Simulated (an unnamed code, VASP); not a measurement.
# Cross-check of AlZn2PS2 between VASP and the unnamed code, part 2 of 2

One calculation is typed for both programs; each brings its own data sets and cutoff. How far apart do they land? The cell is generated by rule, not measured, and may not be a known phase. The cell is taken from a series of runs on this material, whose earlier steps may have relaxed, scaled, displaced or heated it; both programs get it as it stands.

VASP 6.6.1 and the unnamed code.

So far: Starting point; the unnamed code: relaxation of cell and atoms, LDA; VASP: relaxation of cell and atoms, LDA.

## 3. VASP: relaxation of cell and atoms, LDA (continued)

Level of this step: LDA; plane waves and PAW (Al, P, S, Zn); invented cell (VASP).

Numbers of over 12 decimals in the logs are rounded to 6 here.

Parts of OUTCAR (step 3):

```text
ion  position               nearest neighbor table
   1  0.996  0.004  0.008-   2 2.28   2 2.28   4 2.36   4 2.36
   2  0.416  0.084  0.168-   1 2.28   1 2.28   5 2.29   5 2.29
   3  0.748  0.752  0.503-   6 2.27   6 2.27   5 2.35   5 2.35
   4  0.084  0.416  0.832-   6 2.34   6 2.34   1 2.36   1 2.36
   5  0.336  0.664  0.329-   2 2.29   2 2.29   3 2.35   3 2.35
   6  0.670  0.330  0.660-   3 2.27   3 2.27   4 2.34   4 2.34

  LATTYP: Found a body centered orthorhombic cell.
 ALAT       =     3.7918219303
 B/A-ratio  =     1.0032444150
 C/A-ratio  =     4.1801667618

 Subroutine GETGRP returns: Found  4 space group operations
 (whereof  4 operations were pure point group operations)

The static configuration has the point symmetry C_2v.

 Found     46 irreducible k-points:

   k-points           NKPTS =     46   k-points in BZ     NKDIM =     46   number of bands    NBANDS=     28

   dimension x,y,z NGX =    28 NGY =   28 NGZ =   64
   dimension x,y,z NGXF=    56 NGYF=   56 NGZF=  128

   ENCUT  =  500.0 eV  36.75 Ry    6.06 a.u.   6.91  6.94 15.26*2*pi/ulx,y,z

   NELECT =      44.0000    total number of electrons

 k-points in reciprocal lattice and weights: Automatic mesh
   0.00000000  0.00000000  0.00000000       0.005
   0.16666667  0.00000000  0.00000000       0.019
   0.33333333  0.00000000  0.00000000       0.019
   0.50000000  0.00000000  0.00000000       0.009
   0.00000000  0.16666667 -0.00000000       0.019
   0.16666667  0.16666667  0.00000000       0.019
   0.33333333  0.16666667  0.00000000       0.037
   0.50000000  0.16666667  0.00000000       0.037
  -0.33333333  0.16666667 -0.00000000       0.037
[...]
0.00000000  0.33333333  0.33333333       0.009
   0.00000000  0.00000000  0.50000000       0.005

 average (electrostatic) potential at core
       1 -74.6636       2 -84.4622       3 -88.0639       4 -88.5999       5 -36.0732
       6 -36.6377

 E-fermi :   4.5764

 k-point     1 :       0.0000    0.0000    0.0000
  band No.  band energies     occupation
    ...
     18       1.5687      2.00000
     19       1.5886      2.00000
     20       3.2432      2.00000
     21       3.2644      2.00000
     22       3.7865      2.00000
     23       5.3120      0.00000
     24       6.0664      0.00000
     25       6.4068      0.00000
     26       7.0324      0.00000
     27       7.6128      0.00000
    ...

 k-point     2 :       0.1667    0.0000    0.0000
  band No.  band energies     occupation
    ...
     18       1.2587      2.00000
     19       1.7040      2.00000
     20       1.9411      2.00000
     21       2.9017      2.00000
     22       3.7746      2.00000
     23       5.8364      0.00000
     24       6.6414      0.00000
     25       7.3279      0.00000
     26       7.9204      0.00000
     27       8.4423      0.00000
    ...

 k-point     3 :       0.3333    0.0000    0.0000
  band No.  band energies     occupation
    ...
     18       0.4993      2.00000
     19       1.6080      2.00000
     20       1.9035      2.00000
     21       2.3649      2.00000
     22       3.7926      2.00000
     23       6.1093      0.00000
     24       6.8949      0.00000
     25       7.8808      0.00000
     26       8.8570      0.00000
     27       8.9967      0.00000
    ...

  Total       -0.0110408     -0.0110408     -0.0102618     -0.0005756     -0.0000000     -0.0000000
  in kB       -0.1544449     -0.1544449     -0.1435481     -0.0080515     -0.0000000     -0.0000000
  external PRESSURE =      -0.1508126 kB  Pullay stress =       0.0000000 kB

  energy-cutoff  :      500.00
  volume of cell :      114.53
      direct lattice vectors                 reciprocal lattice vectors
     2.683199647  2.683199647  0.000000000     0.186344688  0.186344688 -0.063058404
    -2.691703191  2.691703191 -0.000000000    -0.185755993  0.185755993  0.063058381
     2.687451920 -0.004251272  7.929160128    -0.000000000 -0.000000000  0.126116762

 POSITION                                       TOTAL-FORCE (eV/Angst)
 -----------------------------------------------------------------------------------
      2.68320      2.68320      0.05855        -0.000000     -0.000000     -0.001427
      1.34160      1.34160      1.33324         0.000000      0.000000      0.003815
      1.33735      4.02905      3.99355        -0.000000     -0.000000     -0.000000
      1.34160      1.34160      6.60414        -0.000000     -0.000000     -0.000822
     -0.00425      2.68745      2.60423        -0.000000     -0.000000     -0.004301
      2.68320      2.68320      5.22918         0.000000      0.000000      0.002734
 -----------------------------------------------------------------------------------
    total drift:                                0.000316      0.000032     -0.000810

  FREE ENERGIE OF THE ION-ELECTRON SYSTEM (eV)
  ---------------------------------------------------
  free  energy   TOTEN  =       -27.6372837971 eV

  energy  without entropy=      -27.6372837971  energy(sigma->0) =      -27.63728380

 reached required accuracy - stopping structural energy minimisation

 total charge
# of ion       s       p       d       tot
------------------------------------------
    1        0.406   0.382   0.000   0.789
    2        1.013   1.607   0.000   2.620
    3        1.314   2.430   0.000   3.744
    4        1.317   2.450   0.000   3.767
    5        0.580   0.559   9.778  10.917
    6        0.550   0.526   9.802  10.878
--------------------------------------------------
tot          5.181   7.955  19.580  32.715

[... 3 further parts left out ...]
```

The run keeps the 4 symmetry operations of its start, so it cannot find a distortion of lower symmetry.

## 4. Differences

Known differences besides the potentials themselves: the cutoff is 420 eV in the unnamed code and 500 eV in VASP; VASP's log shows a relativistic correction to its local exchange, the unnamed code's none; the unnamed code adds a Pulay correction to the stress that steers its cell, VASP none. Total energies have different zeros and are not compared.

Both answers:

| quantity | unnamed code | VASP | difference |
| --- | --- | --- | --- |
| volume (Å³) | 114.37 | 114.53 | -0.15 % |
| edge a after relaxation, in the typed setting (Å) | 3.793 | 3.795 | -0.04 % |
| edge b after relaxation, in the typed setting (Å) | 3.805 | 3.807 | -0.04 % |
| edge c after relaxation, in the typed setting (Å) | 8.367 | 8.372 | -0.06 % |

## 5. Outcome

```yaml
difference_in_volume_relaxation_of_cell_and_atoms_lda: -0.15 %
```

The difference in volume is -0.15 % (relaxation of cell and atoms, LDA), within the 1.2 % picked in this series as the mark of a large difference, as far as the stopping tolerances let one tell. Such differences can come from data sets, numerical settings and the points named under the comparisons, not from the functional's error against experiment.

Run times and hardware (cell relaxation, LDA, AlZn2PS2, 6 atoms, k-mesh 6×6×6), on shared hosts:

| program | cutoff | hardware | wall time |
| --- | --- | --- | --- |
| VASP | 500 eV | 2 MPI ranks of AMD EPYC 7R43 (Zen 3) | not given |
| unnamed code | 420 eV | 8 threads of Intel Xeon Platinum 8488C (Sapphire Rapids) | 6.4 s |

[Lines on the potential files, build, host, timing and source positions are cut from VASP's logs without a mark.]

[Logs are printed without paths, hosts, clocks, repeated set-up lines and the standing remarks that a program may print on its own settings, such as how far it seeks lower states.]

[Hosts, paths, dates, database ids (printed as entryN), source tags and the programs' standing remarks are cut or masked in the printed files.]
